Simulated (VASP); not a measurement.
Calculation: PBE GGA, VASP's PBE PAW potentials (set 64) (plane waves; VASP).

VASP input:

File POSCAR:
```
B31CN31
1
    7.2488848259     0.0000000000     0.0000000000
    0.0000000000     7.2488848259     0.0000000000
   -0.0000000000    -0.0000000000     7.2488848259
B N C
31 31 1
Direct
  0.5000000000   0.0000000000   0.0000000000
  0.7504120000   0.2488770000  -0.0022770000
  0.7502490000   0.0010910000   0.2520100000
  0.0000000000   0.0000000000   0.0000000000
  0.2500000000   0.2500000000   0.0000000000
  0.5030050000   0.5068360000  -0.0033800000
  0.7500000000   0.7500000000   0.0000000000
  0.2500000000   0.0000000000   0.2500000000
  0.4985940000   0.2537470000   0.2536620000
  0.7470110000   0.4957060000   0.2496020000
  0.4976640000   0.0047610000   0.5015910000
  0.7455850000   0.2516380000   0.4996700000
  0.7500000000   0.0000000000   0.7500000000
  0.0000000000   0.5000000000   0.0000000000
  0.2500000000   0.7500000000   0.0000000000
  0.0000000000   0.2500000000   0.2500000000
  0.2498670000   0.4935910000   0.2474470000
  0.4981720000   0.7545390000   0.2469070000
  0.0000000000   0.0000000000   0.5000000000
  0.2523260000   0.2560640000   0.5039560000
  0.7510340000   0.7497990000   0.4972530000
  0.2500000000   0.0000000000   0.7500000000
  0.4986270000   0.2464840000   0.7503290000
  0.7517030000   0.5065430000   0.7479910000
  0.0000000000   0.7500000000   0.2500000000
  0.0000000000   0.5000000000   0.5000000000
  0.2500000000   0.7500000000   0.5000000000
  0.0000000000   0.2500000000   0.7500000000
  0.2500000000   0.5000000000   0.7500000000
  0.5000000000   0.7500000000   0.7500000000
  0.0000000000   0.7500000000   0.7500000000
  0.6186610000   0.1195730000   0.1263150000
  0.8766950000   0.3741440000   0.1282630000
  0.8817800000   0.1294240000   0.3737990000
  0.1250000000   0.1250000000   0.1250000000
  0.3813300000   0.3736620000   0.1210850000
  0.6273690000   0.6263690000   0.1280060000
  0.8750000000   0.8750000000   0.1250000000
  0.3732550000   0.1278990000   0.3692250000
  0.8727150000   0.6282470000   0.3707000000
  0.6303290000   0.1315910000   0.6296600000
  0.8736740000   0.3783460000   0.6295080000
  0.8750000000   0.1250000000   0.8750000000
  0.1250000000   0.6250000000   0.1250000000
  0.3750000000   0.8750000000   0.1250000000
  0.1250000000   0.3750000000   0.3750000000
  0.3800210000   0.6258090000   0.3756460000
  0.6250000000   0.8750000000   0.3750000000
  0.1250000000   0.1250000000   0.6250000000
  0.3784640000   0.3749590000   0.6186750000
  0.6259240000   0.6196460000   0.6189530000
  0.8750000000   0.8750000000   0.6250000000
  0.3750000000   0.1250000000   0.8750000000
  0.6250000000   0.3750000000   0.8750000000
  0.8750000000   0.6250000000   0.8750000000
  0.1250000000   0.8750000000   0.3750000000
  0.1250000000   0.6250000000   0.6250000000
  0.3750000000   0.8750000000   0.6250000000
  0.1250000000   0.3750000000   0.8750000000
  0.3750000000   0.6250000000   0.8750000000
  0.6250000000   0.8750000000   0.8750000000
  0.1250000000   0.8750000000   0.8750000000
  0.5043830000   0.4932730000   0.5006920000
```

File KPOINTS:
```
K-points
0
G
 1 1 1
0 0 0
```

INCAR:
```
SYSTEM = B31CN31
PREC = Normal
ENCUT = 400
EDIFF = 1E-5
NELM = 100
ALGO = Fast
LREAL = Auto
LASPH = .TRUE.
ISMEAR = 0
SIGMA = 0.05
GGA = PE
LWAVE = .TRUE.
LCHARG = .FALSE.
NELMIN = 4
ISYM = 0
NELECT = 251.0
ISPIN = 2
NUPDOWN = 3
MAGMOM = 63*0.0476
LORBIT = 10
IBRION = 2
ISIF = 2
NSW = 70
EDIFFG = -0.03
```

POTCAR, in this order: B N C (PBE.64 set). Program: vasp_gam.

The cell is charged, with a uniform compensating background. NUPDOWN holds the cell moment at 3 μB, a high-spin state; this run doesn't test whether a low-spin state lies lower. The supercell is sampled at Γ alone, which is coarse: total energies, pressure and levels can be off, energies of defects by several tenths of an eV.

What does the run give for the energy per atom (σ→0)?

```yaml
energy per atom (σ→0): -8.672 eV/atom
```

File OSZICAR:
```
...
RMM:   4    -0.546366256164E+03   -0.11002E-05   -0.26718E-06   375   0.396E-03
  28 F= -.54636626E+03 E0= -.54636626E+03  d E =-.285237E-03  mag=     3.0000
       N       E                     dE             d eps       ncg     rms          rms(c)
DAV:   1    -0.546366348123E+03   -0.93060E-04   -0.10812E-02   656   0.288E-01    0.327E-02
RMM:   2    -0.546366363592E+03   -0.15469E-04   -0.19691E-04   632   0.391E-02    0.177E-02
RMM:   3    -0.546366361220E+03    0.23722E-05   -0.42834E-05   474   0.160E-02    0.979E-03
RMM:   4    -0.546366364864E+03   -0.36441E-05   -0.85578E-06   386   0.737E-03
  29 F= -.54636636E+03 E0= -.54636636E+03  d E =-.108700E-03  mag=     3.0000
```

The cell is a supercell with a defect, built from BN (zinc blende): C_B-vac_N, charge +1.
